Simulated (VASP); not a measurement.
These are PBE GGA, VASP's PBE PAW potentials (set 64) (plane waves; VASP) values and carry that method's errors.

Input for VASP

File KPOINTS:
```
Automatic
0
G
 14 14 14
```

POSCAR:
```
Ta
1.0
 -1.6793220000   1.6312140000   1.6036230000
  1.6793220000  -1.6312140000   1.6036230000
  1.6793220000   1.6312140000  -1.6036230000
Ta
1
Cartesian
  0.0000000000   0.0000000000   0.0000000000
```

### INCAR
```
SYSTEM = Ta
PREC = Accurate
ENCUT = 400
EDIFF = 1E-6
NELM = 100
ALGO = Normal
LREAL = .FALSE.
LASPH = .TRUE.
ISMEAR = 1
SIGMA = 0.1
GGA = PE
LMAXMIX = 6
LWAVE = .FALSE.
LCHARG = .FALSE.
ISIF = 2
ISYM = -1
```

POTCAR, in this order: Ta_pv (PBE.64 set). Program: vasp_std.

The resulting files:

### OSZICAR
```
       N       E                     dE             d eps       ncg     rms          rms(c)
DAV:   1     0.371519989790E+02    0.37152E+02   -0.58343E+03 49608   0.967E+02
DAV:   2    -0.116471387108E+02   -0.48799E+02   -0.48021E+02 62143   0.219E+02
DAV:   3    -0.122275692874E+02   -0.58043E+00   -0.56151E+00 56355   0.242E+01
DAV:   4    -0.122313488356E+02   -0.37795E-02   -0.36277E-02 56516   0.161E+00
DAV:   5    -0.122313753620E+02   -0.26526E-04   -0.26525E-04 55381   0.109E-01    0.142E+01
DAV:   6    -0.118974843383E+02    0.33389E+00   -0.36494E-01 51323   0.746E+00    0.702E+00
DAV:   7    -0.117921705186E+02    0.10531E+00   -0.31395E-01 51986   0.657E+00    0.388E-01
DAV:   8    -0.117908128850E+02    0.13576E-02   -0.28102E-03 54323   0.679E-01    0.735E-02
DAV:   9    -0.117908326991E+02   -0.19814E-04   -0.37766E-05 55019   0.758E-02    0.341E-02
DAV:  10    -0.117908272838E+02    0.54153E-05   -0.43393E-06 53281   0.297E-02    0.537E-03
DAV:  11    -0.117908276560E+02   -0.37216E-06   -0.14133E-07 26450   0.570E-03
   1 F= -.11790828E+02 E0= -.11790906E+02  d E =0.236053E-03
```

OUTCAR:
```
------------------------ aborting loop because EDIFF is reached ----------------------------------------
  FORCE on cell =-STRESS in cart. coord.  units (eV):
  Direction    XX          YY          ZZ          XY          YZ          ZX
  --------------------------------------------------------------------------------------
  Total        0.5299710      1.0855155      1.2833682      0.0000100      0.0000106     -0.0000067
  in kB       48.3231771     98.9781680    117.0185343      0.0009105      0.0009652     -0.0006114
  external PRESSURE =      88.1066265 kB  Pullay stress =       0.0000000 kB
  volume of cell :       17.57
      direct lattice vectors                 reciprocal lattice vectors
    -1.679322000  1.631214000  1.603623000     0.000000000  0.306520175  0.311793982
     1.679322000 -1.631214000  1.603623000     0.297739207  0.000000000  0.311793982
     1.679322000  1.631214000 -1.603623000     0.297739207  0.306520175  0.000000000
 POSITION                                       TOTAL-FORCE (eV/Angst)
 -----------------------------------------------------------------------------------
      0.00000      0.00000      0.00000         0.000001      0.000001     -0.000001
 -----------------------------------------------------------------------------------
    total drift:                                0.000001      0.000001     -0.000001
  FREE ENERGIE OF THE ION-ELECTRON SYSTEM (eV)
  ---------------------------------------------------
  free  energy   TOTEN  =       -11.7908276560 eV

  energy  without entropy=      -11.7910637089  energy(sigma->0) =      -11.79090634
```
(Selected blocks of OUTCAR.)

The crystal is bcc Ta with its cell strained to orthorhombic symmetry (Immm). The cell was not relaxed at this level, and the strain makes the stress differ along x, y and z. The run is one of a series of settings (ISYM = -1 against the base run), some of them coarse on purpose.
